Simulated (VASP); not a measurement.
LiNbO$_{3}$ (space group R-3c): the measured cell of entry 2101178 of the Crystallography Open Database is

```xyz
10
Lattice="2.6425 1.5256 4.6163 -2.6425 1.5256 4.6163 0.0000 -3.0513 4.6163" Properties=species:S:1:pos:R:3 pbc="T T T"
Li     0.0000     0.0000     3.4622
Li     0.0000     0.0000    10.3866
Nb     0.0000     0.0000     0.0000
Nb     0.0000     0.0000     6.9244
O     -0.5684    -1.5256     5.7703
O      1.6055     0.2706     5.7703
O     -1.0370     1.2551     5.7703
O      0.5684     1.5256     8.0785
O     -1.6055    -0.2706     8.0785
O      1.0370    -1.2551     8.0785
```

Level of theory: PBEsol GGA, VASP's PBE PAW potentials (set 64) (plane waves; VASP). Numerical set-up: 520 eV cut-off, 6×6×6 Γ-centred mesh, tetrahedra with Blöchl corrections, potentials Li_sv Nb_sv O.

The calculation is for a static lattice at zero pressure; the measurement, at 1450 K, holds thermal and zero-point expansion. The entry's conditions were not checked, so it may have been measured under pressure.

Q: How far does the relaxed conventional cell lie from the measured one?

A: 
```tsv
	measured	computed	difference
a (Å)	5.285	5.182	-1.9 %
c (Å)	13.849	13.636	-1.5 %
V (Å³/atom)	11.17	10.57	-5.3 %
```

The structure comes from a measured LiNbO3 entry (R-3c) of the Crystallography Open Database, whose conditions weren't checked. It was relaxed first, which changed the volume by -5 %. Symmetry was kept, so distortions that lower it aren't found.
